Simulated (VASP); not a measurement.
# CrN in VASP: single point with PBE

Aim: the single point of CrN with PBE.

All numbers are computed with VASP 6.6.1; they aren't measurements. Logs are shortened: lines on timing, memory, paths and dates and some standing lists are left out, and cuts for length are marked.

## 1. The cell of the first run

The cell holds a sheet with vacuum, 2 atoms: a = 2.730 Å, b = 2.730 Å, c = 23.800 Å, α = 90.00°, β = 90.00°, γ = 90.00°.

## 2. Single point, PBE, collinear spin, ferromagnetic start

INCAR reads:

```
SYSTEM = CrN
PREC = Accurate
ENCUT = 520
EDIFF = 1E-6
ISMEAR = 0
SIGMA = 0.1
LREAL = .False.
LASPH = .True.
NELM = 150
ALGO = Normal
ISIF = 2
LWAVE = .False.
LCHARG = .False.
ISPIN = 2
MAGMOM = 2.16 -0.12
LORBIT = 11
LMAXMIX = 4
LDIPOL = .True.
IDIPOL = 3
DIPOL = 0.5 0.5 0.294
GGA = PE
NBANDS = 20
```

KPOINTS reads:

```
regular mesh
0
Gamma
  20 20 1
  0 0 0
```

POSCAR reads:

```
CrN
1.0
    2.7301158470      0.0000000000      0.0000000000
    0.0000000000      2.7301158470      0.0000000000
    0.0000000000      0.0000000000     23.8000000000
Cr N
1 1
Direct
    0.5000000000      0.5000000000      0.2941176471
    0.0000000000      0.0000000000      0.2941176471
```

Potentials or basis: VASP PAW PBE potentials, release 64 (Cr_pv, N).

The run is started by

```sh
$ cat potpaw_PBE.64/Cr_pv/POTCAR potpaw_PBE.64/N/POTCAR > POTCAR
$ mpirun -np 1 vasp_std > vasp.out
```

OUTCAR:

```text
SYSTEM = CrN
   PREC = Accurate
   ENCUT = 520
   EDIFF = 1E-6
   ISMEAR = 0
   LREAL = .False.
   LASPH = .True.
   NELM = 150
   ISIF = 2
   ISPIN = 2
   LORBIT = 11
   GGA = PE

 ion  position               nearest neighbor table
   1  0.500  0.500  0.294-   2 1.93   2 1.93   2 1.93   2 1.93
   2  0.000  0.000  0.294-   1 1.93   1 1.93   1 1.93   1 1.93

  LATTYP: Found a simple tetragonal cell.
 ALAT       =     2.7301158470
 C/A-ratio  =     8.7175787892

  Lattice vectors:

 A1 = (   2.7301158470,   0.0000000000,   0.0000000000)
 A2 = (   0.0000000000,   2.7301158470,   0.0000000000)
 A3 = (   0.0000000000,   0.0000000000,  23.8000000000)

Analysis of symmetry for initial positions (statically):
=====================================================================
 Subroutine PRICEL returns:
 Original cell was already a primitive cell.

 Routine SETGRP: Setting up the symmetry group for a
 simple tetragonal supercell.

 Subroutine GETGRP returns: Found 16 space group operations
 (whereof  8 operations were pure point group operations)
 out of a pool of 16 trial point group operations.

The static configuration has the point symmetry C_4v.
 The point group associated with its full space group is D_4h.

Analysis of symmetry for dynamics (positions and initial velocities):
=====================================================================
 Subroutine PRICEL returns:
 Original cell was already a primitive cell.

 Routine SETGRP: Setting up the symmetry group for a
 simple tetragonal supercell.

 Subroutine GETGRP returns: Found 16 space group operations
 (whereof  8 operations were pure point group operations)
 out of a pool of 16 trial point group operations.

The dynamic configuration has the point symmetry C_4v.
 The point group associated with its full space group is D_4h.

Analysis of structural, dynamic, and magnetic symmetry:
=====================================================================
 Subroutine PRICEL returns:
 Original cell was already a primitive cell.

 Routine SETGRP: Setting up the symmetry group for a
 simple tetragonal supercell.

 Subroutine GETGRP returns: Found 16 space group operations
 (whereof  8 operations were pure point group operations)
 out of a pool of 16 trial point group operations.

The overall configuration has the point symmetry C_4v.
 The point group associated with its full space group is D_4h.

 Subroutine INISYM returns: Found 16 space group operations
 (whereof  8 operations are pure point group operations),
 and found     1 'primitive' translations

----------------------------------------------------------------------------------------

                                     Primitive cell

  volume of cell :     177.3941

  direct lattice vectors                    reciprocal lattice vectors
     2.730115847  0.000000000  0.000000000     0.366284823  0.000000000  0.000000000
     0.000000000  2.730115847  0.000000000     0.000000000  0.366284823  0.000000000
     0.000000000  0.000000000 23.800000000     0.000000000  0.000000000  0.042016807

  length of vectors
     2.730115847  2.730115847 23.800000000     0.366284823  0.366284823  0.042016807

  position of ions in fractional coordinates (direct lattice)
     0.500000000  0.500000000  0.294117647
     0.000000000  0.000000000  0.294117647

  ion indices of the primitive-cell ions
   primitive index   ion index
                 1           1
                 2           2

----------------------------------------------------------------------------------------

 KPOINTS: regular mesh

Automatic generation of k-mesh.
 Grid dimensions read from file:
 generate k-points for:   20   20    1

 Generating k-lattice:

  Cartesian coordinates                     Fractional coordinates (reciprocal lattice)
     0.018314241  0.000000000  0.000000000     0.050000000  0.000000000  0.000000000
     0.000000000  0.018314241  0.000000000     0.000000000  0.050000000  0.000000000
     0.000000000  0.000000000  0.042016807     0.000000000  0.000000000  1.000000000

  Length of vectors
     0.018314241  0.018314241  0.042016807

  Shift w.r.t. Gamma in fractional coordinates (k-lattice)
     0.000000000  0.000000000  0.000000000

 Subroutine IBZKPT returns following result:
 ===========================================

 Found     66 irreducible k-points:

 Following reciprocal coordinates:
            Coordinates               Weight
  0.000000  0.000000  0.000000      1.000000
  0.050000  0.000000  0.000000      4.000000
  0.100000  0.000000  0.000000      4.000000
  0.150000  0.000000  0.000000      4.000000
  0.200000  0.000000  0.000000      4.000000
  0.250000  0.000000  0.000000      4.000000
[... 16 lines left out ...]
  0.150000  0.100000  0.000000      8.000000
  0.200000  0.100000  0.000000      8.000000
 [... further k-points ...]
   k-points           NKPTS =     66   k-points in BZ     NKDIM =     66   number of bands    NBANDS=     20
   number of dos      NEDOS =    301   number of ions     NIONS =      2
   total plane-waves  NPLWV =  72000
   dimension x,y,z NGX =    20 NGY =   20 NGZ =  180
   dimension x,y,z NGXF=    40 NGYF=   40 NGZF=  360
   ions per type =               1   1
   NGX,Y,Z   is equivalent  to a cutoff of  12.18, 12.18, 12.57 a.u.
   NGXF,Y,Z  is equivalent  to a cutoff of  24.36, 24.36, 25.15 a.u.
 SYSTEM =  CrN
   PREC   = accura    normal or accurate (medium, high low for compatibility)
   ISTART =      0    job   : 0-new  1-cont  2-samecut
   ICHARG =      2    charge: 1-file 2-atom 10-const
   ISPIN  =      2    spin polarized calculation?
   LNONCOLLINEAR =      F non collinear calculations
   LSORBIT =      F    spin-orbit coupling
   LASPH  =      T    aspherical Exc in radial PAW
   ENCUT  =  520.0 eV  38.22 Ry    6.18 a.u.   5.08  5.08 44.25*2*pi/ulx,y,z
   NELM   =    150;   NELMIN=  2; NELMDL= -5     # of ELM steps
   EDIFF  = 0.1E-05   stopping-criterion for ELM
   LREAL  =      F    real-space projection
   EDIFFG = 0.1E-04   stopping-criterion for IOM
   NSW    =      0    number of steps for IOM
   IBRION =     -1    ionic relax: 0-MD 1-quasi-New 2-CG
   NFREE  =      0    steps in history (QN), initial steepest desc. (CG)
   ISIF   =      2    stress and relaxation
   ISYM   =      2    0-nonsym 1-usesym 2-fastsym
   POTIM  = 0.5000    time-step for ionic-motion
   TEBEG  =    0.0;   TEEND  =   0.0 temperature during run
   PSTRESS=    0.0 pullay stress
   NELECT =      17.0000    total number of electrons
   NUPDOWN=      -1.0000    fix difference up-down
   EMIN   =  10.00;   EMAX   =-10.00  energy-range for DOS
   EFERMI =   0.00;   METHOD = LEGACY
   ISMEAR =     0;   SIGMA  =   0.10  broadening in eV -4-tet -1-fermi 0-gaus
   EFERMI_NEDOS =   21; number of points for ismear=-14 and -15
   IALGO  =     38    algorithm
   IMIX   =      4    mixing-type and parameters
     AMIX     =   0.40;   BMIX     =  1.00
     AMIX_MAG =   1.60;   BMIX_MAG =  1.00
  volume/ion in A,a.u.               =      88.70       598.56
  Fermi-wavevector in a.u.,A,eV,Ry     =   0.749166  1.415719  7.636267  0.561250
  Thomas-Fermi vector in A             =   1.845623
   LORBIT       =     11    0 simple, 1 ext, 2 COOP (PROOUT), +10 PAW based schemes
   GGA     = PE    functional components
   LHFCALC =     F    Hartree Fock is set to
   AEXX    =    0.0000 exact exchange contribution
   IVDW    =     0    specifies the selected vdW correction
   LEPSILON=     F    determine dielectric tensor
   LRPA    =     F    only Hartree local field effects (RPA)
 spin polarized calculation
 Gauss-broadening in eV      SIGMA  =   0.10
  energy-cutoff  :      520.00
  volume of cell :      177.39
 maximum number of plane-waves:      4816
   NGX = 11   NGY = 11   NGZ = 89

 dipolmoment           0.000000      0.000000      0.000081 electrons x Angstroem

 number of electron      16.9999992 magnetization       2.4690008

 dipolmoment           0.000000      0.000000     -0.000004 electrons x Angstroem

 Free energy of the ion-electron system (eV)
  ---------------------------------------------------
  ext. energy  EPLUGINS =         0.00000000
  ---------------------------------------------------
  free energy    TOTEN  =       -17.85747226 eV

  energy without entropy =      -17.84942048  energy(sigma->0) =      -17.85344637

 E-fermi :  -2.3160     XC(G=0):  -2.0698

 val. band max:       -2.3235652870   @ k =   0.2500   0.0500   0.0000
 cond. band min:      -2.2974134742   @ k =   0.5000   0.3000   0.0000
 fundamental gap:      0.0261518128
 Fermi energy:        -2.3159960833

 spin component 1

 k-point     1 :       0.0000    0.0000    0.0000
  band No.  band energies     occupation
      1     -47.1072      1.00000
      2     -47.0854      1.00000
      3     -47.0854      1.00000
      4     -18.6476      1.00000
      5      -6.7199      1.00000
      6      -6.0981      1.00000
[... 12 lines left out ...]
     19       3.1261      0.00000
[... 513 lines left out ...]
      4     -17.9572      1.00000
      5      -7.6042      1.00000
      6      -7.0159      1.00000
[... 12 lines left out ...]
     19       3.9582      0.00000
     20       4.7948      0.00000

 [... further k-points ...]

 spin component 2

 k-point     1 :       0.0000    0.0000    0.0000
  band No.  band energies     occupation
      1     -44.9811      1.00000
      2     -44.9811      1.00000
      3     -44.0536      1.00000
      4     -18.6707      1.00000
      5      -6.6423      1.00000
      6      -4.5354      1.00000
[... 12 lines left out ...]
     19       3.9606      0.00000
[... 513 lines left out ...]
      4     -18.0027      1.00000
      5      -7.1144      1.00000
      6      -6.6658      1.00000
[... 12 lines left out ...]
     19       5.0072      0.00000
     20       5.8455      0.00000

 [... further k-points ...]

------------------------ aborting loop because EDIFF is reached ----------------------------------------

 vacuum level on the upper side and lower side of the slab       (xc-potential included)        -0.155        -0.157

  FORCE on cell =-STRESS in cart. coord.  units (eV):
  Direction    XX          YY          ZZ          XY          YZ          ZX
  --------------------------------------------------------------------------------------
  -------------------------------------------------------------------------------------
  Total       -0.1085111     -0.1085111     -0.0206870      0.0000000      0.0000000      0.0000000
  in kB       -0.9800439     -0.9800439     -0.1868396      0.0000000      0.0000000      0.0000000
  external PRESSURE =      -0.7156425 kB  Pullay stress =       0.0000000 kB

 VOLUME and BASIS-vectors are now :
 -----------------------------------------------------------------------------
  energy-cutoff  :      520.00
  volume of cell :      177.39
      direct lattice vectors                 reciprocal lattice vectors
     2.730115847  0.000000000  0.000000000     0.366284823  0.000000000  0.000000000
     0.000000000  2.730115847  0.000000000     0.000000000  0.366284823  0.000000000
     0.000000000  0.000000000 23.800000000     0.000000000  0.000000000  0.042016807

 POSITION                                       TOTAL-FORCE (eV/Angst)
 -----------------------------------------------------------------------------------
      1.36506      1.36506      7.00000        -0.000000      0.000000      0.000000
      0.00000      0.00000      7.00000         0.000000      0.000000     -0.000000
 -----------------------------------------------------------------------------------
    total drift:                               -0.000000      0.000000     -0.000225

  FREE ENERGIE OF THE ION-ELECTRON SYSTEM (eV)
  ---------------------------------------------------
  free  energy   TOTEN  =       -17.8574722596 eV

  energy  without entropy=      -17.8494204752  energy(sigma->0) =      -17.85344637

 vacuum level on the upper side and lower side of the slab         1.312         1.310

 total charge

# of ion       s       p       d       tot
------------------------------------------
    1        0.324   6.382   4.206  10.912
    2        1.264   2.467   0.000   3.731
--------------------------------------------------
tot          1.587   8.850   4.206  14.643

 magnetization (x)

# of ion       s       p       d       tot
------------------------------------------
    1        0.056   0.017   2.297   2.370
    2       -0.009  -0.116   0.000  -0.125
--------------------------------------------------
tot          0.048  -0.099   2.297   2.245
```

Run time: 8.1 min. Hardware: 1 thread of Intel Xeon Platinum 8488C (Sapphire Rapids), shared host; peak memory 0.56 GiB.

What came out:

- Free energy: -17.8575 eV
- Net moment: 2.47 μB per cell
- Site moments: Cr +2.37; N -0.12 μB
- Valence electrons inside the program's atomic spheres: Cr 10.91; N 3.73

Levels at points of the mesh, in eV from the Fermi level:
Spin up:
```csv
k point,band 7,band 8,band 9,band 10,band 11,band 12,band 13,band 14
"(0.00, 0.00, 0.00)",-2.33,-1.70,-1.70,-1.11,-1.11,-1.01,2.82,2.90
"(0.50, 0.00, 0.00)",-5.24,-1.49,-0.92,0.38,1.58,4.26,5.12,5.58
"(0.50, 0.50, 0.00)",-2.44,-2.44,-1.80,-1.23,0.07,1.98,5.12,8.04
```
Spin down:
| k point | band 5 | band 6 | band 7 | band 8 | band 9 | band 10 |
| --- | --- | --- | --- | --- | --- | --- |
| (0.00, 0.00, 0.00) | -4.33 | -2.22 | -1.79 | -1.79 | -0.23 | 0.59 |
| (0.50, 0.00, 0.00) | -7.43 | -5.42 | -4.57 | 1.04 | 1.68 | 2.18 |
| (0.50, 0.50, 0.00) | -4.59 | -4.59 | -2.11 | -0.18 | -0.18 | 1.52 |

Caveat: only a ferromagnetic start was run, and an antiferromagnetic order may lie lower in energy. With open d or f shells a metallic result of PBE can be an artefact of self-interaction; +U or a hybrid may open a gap.
